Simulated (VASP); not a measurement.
OSZICAR of a VASP run on CaF2 (fluorite):

**OSZICAR**
```
       N       E                     dE             d eps       ncg     rms          rms(c)
DAV:   1     0.228863197399E+03    0.22886E+03   -0.14125E+04   928   0.154E+03
DAV:   2    -0.865404452382E+01   -0.23752E+03   -0.23085E+03  1192   0.393E+02
DAV:   3    -0.182830759979E+02   -0.96290E+01   -0.96222E+01  1096   0.908E+01
DAV:   4    -0.186294728763E+02   -0.34640E+00   -0.34626E+00  1552   0.132E+01
DAV:   5    -0.186320734793E+02   -0.26006E-02   -0.26006E-02  1072   0.121E+00    0.801E+00
DAV:   6    -0.172997419684E+02    0.13323E+01   -0.72270E+00   960   0.191E+01    0.310E+00
DAV:   7    -0.173047376066E+02   -0.49956E-02   -0.19179E-01  1232   0.391E+00    0.166E+00
DAV:   8    -0.173229916633E+02   -0.18254E-01   -0.33559E-02  1168   0.226E+00    0.197E-01
DAV:   9    -0.173273326280E+02   -0.43410E-02   -0.78131E-03  1232   0.709E-01    0.134E-01
DAV:  10    -0.173282170990E+02   -0.88447E-03   -0.13424E-03  1136   0.272E-01    0.378E-02
DAV:  11    -0.173282273600E+02   -0.10261E-04   -0.10966E-04  1248   0.999E-02    0.153E-02
DAV:  12    -0.173282342734E+02   -0.69134E-05   -0.23075E-05  1160   0.463E-02    0.337E-03
DAV:  13    -0.173282345911E+02   -0.31763E-06   -0.30599E-06  1224   0.151E-02
   1 F= -.17328235E+02 E0= -.17328235E+02  d E =-.173282E+02
       N       E                     dE             d eps       ncg     rms          rms(c)
DAV:   1    -0.175612979034E+02   -0.23306E+00   -0.52822E+00  1120   0.239E+01    0.360E+00
DAV:   2    -0.173594486144E+02    0.20185E+00   -0.99450E-01   976   0.815E+00    0.913E-01
DAV:   3    -0.173402432063E+02    0.19205E-01   -0.34108E-02  1352   0.234E+00    0.405E-01
DAV:   4    -0.173372672187E+02    0.29760E-02   -0.27982E-02  1472   0.134E+00    0.157E-01
DAV:   5    -0.173373241861E+02   -0.56967E-04   -0.42500E-04  1048   0.221E-01    0.138E-01
DAV:   6    -0.173377498604E+02   -0.42567E-03   -0.84771E-04  1648   0.259E-01    0.232E-02
DAV:   7    -0.173377417842E+02    0.80762E-05   -0.22406E-05  1328   0.516E-02    0.700E-03
DAV:   8    -0.173377398793E+02    0.19048E-05   -0.19713E-06  1192   0.183E-02    0.102E-03
DAV:   9    -0.173377400379E+02   -0.15852E-06   -0.17712E-07   528   0.471E-03
   2 F= -.17337740E+02 E0= -.17337740E+02  d E =-.950545E-02
       N       E                     dE             d eps       ncg     rms          rms(c)
DAV:   1    -0.173391062449E+02   -0.13664E-02   -0.30690E-02  1088   0.181E+00    0.277E-01
DAV:   2    -0.173379167456E+02    0.11895E-02   -0.59467E-03   952   0.630E-01    0.695E-02
DAV:   3    -0.173378051881E+02    0.11156E-03   -0.20337E-04  1312   0.179E-01    0.308E-02
DAV:   4    -0.173377891208E+02    0.16067E-04   -0.15374E-04  1464   0.100E-01    0.114E-02
DAV:   5    -0.173377898575E+02   -0.73670E-06   -0.24251E-06   976   0.166E-02
   3 F= -.17337790E+02 E0= -.17337790E+02  d E =-.955527E-02
```

### Question
Which electronic solver shows in the log?

### Answer
It is blocked Davidson (ALGO = Normal, or the opening steps of other solvers). The INCAR had ALGO = Normal.

### Question
Can the final energy be trusted as converged?

### Answer
Self-consistency was reached. It stopped with EDIFF = 1E-6, NELM = 100, NSW = 60 and EDIFFG = -0.01 after 3 ionic steps (PBE GGA, plane waves, VASP's PBE PAW potentials (set 64)). Energy and stress use the plane-wave basis of the starting cell.

The compound is CaF2 in the fluorite structure. This run relaxes it. Symmetry was kept, so distortions that lower it aren't found.
